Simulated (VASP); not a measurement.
Consider the following.

```xyz
2
Lattice="3.9710 0.0000 0.0000 0.0000 3.9710 0.0000 0.0000 0.0000 3.9710" Properties=species:S:1:pos:R:3 pbc="T T T"
Tl     0.0000     0.0000     0.0000
Cl     1.9855     1.9855     1.9855
```

These are vdW-DF2, VASP's PBE PAW potentials (set 64) (plane waves; VASP 6.6.1) values and carry that method's errors. Run with 520 eV cut-off, Gaussian smearing of 0.050 eV, potentials Tl_d Cl.

Unless said otherwise, spin-orbit coupling is left out, though it shifts the bands of the heavy elements here.

**Question.** Give the energies of bands 7 to 13 at the high-symmetry points, in eV from the valence-band maximum.

**Answer.** 
| band | Γ | X | M | R |
|---|---|---|---|---|
| 7 | -4.39 | -4.89 | -3.33 | -2.40 |
| 8 | -1.03 | -0.68 | -2.24 | -1.45 |
| 9 | -1.03 | -0.68 | -2.24 | -1.45 |
| 10 | -1.03 | 0.00 | -0.64 | -1.45 |
| 11 | 7.28 | 2.32 | 4.73 | 2.87 |
| 12 | 7.28 | 6.40 | 4.73 | 2.87 |
| 13 | 7.28 | 6.40 | 7.81 | 2.87 |

The gap is direct, 2.32 eV, from the valence maximum at X to the conduction minimum at X.

The compound is TlCl in the CsCl type structure. It was relaxed first, which changed the volume by +11 %.
